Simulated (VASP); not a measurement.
Level of theory: PBEsol GGA, VASP's PBE PAW potentials (set 64) (plane waves; VASP).

VASP ran on this input.

INCAR:
```
! general
SYSTEM  = CdCl2
PREC    = Accurate
ENCUT   = 400
LREAL   = F   ! projection in real space or not
LASPH   = T
NBANDS  = 51

! electronic loop
EDIFF   = 1E-7
NELM    = 100   ! most electronic steps
ALGO    = Normal   ! blocked Davidson
LMAXMIX = 4   ! l cut-off of mixed one-centre charges

! smearing
ISMEAR  = 0   ! Gaussian
SIGMA   = 0.01

! functional
GGA     = PS

! output
LWAVE   = F
LCHARG  = F
NEDOS   = 1001

! other
LOPTICS = T
CSHIFT  = 0.1
```

File POSCAR:
```
CdCl2
1
    1.9085260786     1.1018884219     6.0615308499
   -1.9085260786     1.1018884219     6.0615308499
    0.0000000000    -2.2037758614     6.0615308513
Cd Cl
1 2
Direct
  0.0000000000   0.0000000000   0.0000000000
  0.7454631069   0.7454631069   0.7454631069
  0.2545368931   0.2545368931   0.2545368931
```

**KPOINTS**
```
Automatic mesh
0
Gamma
9 9 9
0 0 0
```

POTCAR, in this order: Cd Cl (PBE.64 set). Program: vasp_std.

The resulting files:

**OSZICAR**
```
       N       E                     dE             d eps       ncg     rms          rms(c)
DAV:   1     0.177398914078E+03    0.17740E+03   -0.91487E+03  9070   0.373E+02
DAV:   2     0.738157871524E+00   -0.17666E+03   -0.15951E+03 10293   0.133E+02
DAV:   3    -0.891812138796E+01   -0.96563E+01   -0.95514E+01 10411   0.336E+01
DAV:   4    -0.897609450651E+01   -0.57973E-01   -0.57957E-01 10132   0.262E+00
DAV:   5    -0.897651599657E+01   -0.42149E-03   -0.42148E-03 10180   0.199E-01    0.898E+00
DAV:   6    -0.846751470267E+01    0.50900E+00   -0.28517E-01 11147   0.519E+00    0.722E+00
DAV:   7    -0.842643480907E+01    0.41080E-01   -0.13489E-01 10358   0.136E+00    0.330E+00
DAV:   8    -0.842277825910E+01    0.36565E-02   -0.29876E-02 10008   0.934E-01    0.632E-01
DAV:   9    -0.842260132343E+01    0.17694E-03   -0.16723E-03 10155   0.287E-01    0.245E-01
DAV:  10    -0.842265655419E+01   -0.55231E-04   -0.30899E-04  9682   0.771E-02    0.587E-02
DAV:  11    -0.842267499891E+01   -0.18445E-04   -0.25024E-05 10054   0.229E-02    0.332E-02
DAV:  12    -0.842268030846E+01   -0.53095E-05   -0.30631E-06  9685   0.802E-03    0.130E-02
DAV:  13    -0.842267967292E+01    0.63554E-06   -0.51032E-07 10409   0.275E-03    0.390E-03
DAV:  14    -0.842267987665E+01   -0.20373E-06   -0.18424E-07  9535   0.134E-03    0.141E-03
DAV:  15    -0.842267989491E+01   -0.18253E-07   -0.46254E-09  9225   0.226E-04
   1 F= -.84226799E+01 E0= -.84226799E+01  d E =-.850943E-17
 imaginary and real dielectric function
```

File OUTCAR:
```
------------------------ aborting loop because EDIFF is reached ----------------------------------------
  FORCE on cell =-STRESS in cart. coord.  units (eV):
  Direction    XX          YY          ZZ          XY          YZ          ZX
  --------------------------------------------------------------------------------------
  Total        0.0038088      0.0038088     -0.0400524      0.0000000     -0.0000000      0.0000000
  in kB        0.0797870      0.0797870     -0.8390159      0.0000000     -0.0000000      0.0000000
  external PRESSURE =      -0.2264806 kB  Pullay stress =       0.0000000 kB
  volume of cell :       76.48
      direct lattice vectors                 reciprocal lattice vectors
     1.908526079  1.101888422  6.061530850     0.261982273  0.151255529  0.054991601
    -1.908526079  1.101888422  6.061530850    -0.261982273  0.151255529  0.054991601
     0.000000000 -2.203775861  6.061530851     0.000000000 -0.302511058  0.054991625
  FREE ENERGIE OF THE ION-ELECTRON SYSTEM (eV)
  ---------------------------------------------------
  free  energy   TOTEN  =        -8.4226798949 eV

  energy  without entropy=       -8.4226798949  energy(sigma->0) =       -8.42267989

 plasma frequency squared (from intraband transitions) (eV^2)
  --------------------------------------------------------------------------------------
       0.000       0.000       0.000
       0.000       0.000       0.000
       0.000       0.000       0.000

 plasma frequency squared (from interband transitions, int dw w eps(2)(w)) (eV^2)
  --------------------------------------------------------------------------------------
     329.050       0.000       0.000       0.000       0.000       0.000
      -0.000       0.000     329.050       0.000       0.000      -0.000
       0.000       0.000       0.000       0.000     328.343       0.000
```
(Selected blocks of OUTCAR.)

**OUTCAR**
```
 val. band max:       -0.6086242498   @ k =   0.4444   0.4444   0.0000

 cond. band min:       2.9427043810   @ k =   0.0000   0.0000   0.0000


 Fermi energy:        -0.5544219431

 k-point     1 :       0.0000    0.0000    0.0000
  band No.  band energies     occupation
      1     -14.3420      2.00000
      2     -13.6345      2.00000
      3      -7.0903      2.00000
      4      -7.0903      2.00000
      5      -6.9128      2.00000
      6      -6.6296      2.00000
      7      -6.6296      2.00000
      8      -3.5992      2.00000
      9      -1.2109      2.00000
     10      -1.2109      2.00000
     11      -0.8885      2.00000
     12      -0.6871      2.00000
     13      -0.6871      2.00000
     14       2.9427      0.00000
     15       5.5201      0.00000
     16       8.5405      0.00000
     17       8.5405      0.00000
     18      10.0035      0.00000
     19      11.3816      0.00000
     20      11.3816      0.00000
     21      12.0268      0.00000
     22      14.1003      0.00000
     23      14.5645      0.00000
     24      14.5645      0.00000
     25      14.7533      0.00000
     26      15.6241      0.00000
     27      15.6241      0.00000
     28      16.8534      0.00000
     29      17.5679      0.00000
     30      17.5679      0.00000
     31      18.7584      0.00000
     32      19.8458      0.00000
     33      19.8458      0.00000
     34      21.2288      0.00000
     35      26.3423      0.00000
     36      26.3974      0.00000
     37      26.3974      0.00000
     38      28.4853      0.00000
     39      28.7480      0.00000
     40      28.7480      0.00000
     41      29.5270      0.00000
     42      29.5270      0.00000
     43      29.7933      0.00000
     44      29.7933      0.00000
     45      30.0885      0.00000
     46      30.1414      0.00000
     47      32.0591      0.00000
     48      32.0591      0.00000
     49      32.5868      0.00000
     50      32.5868      0.00000
     51      33.0983      0.00000
...
```

The structure comes from a computed database's CdCl2 entry (R-3m); how it stands against other phases isn't given here. It was relaxed first.
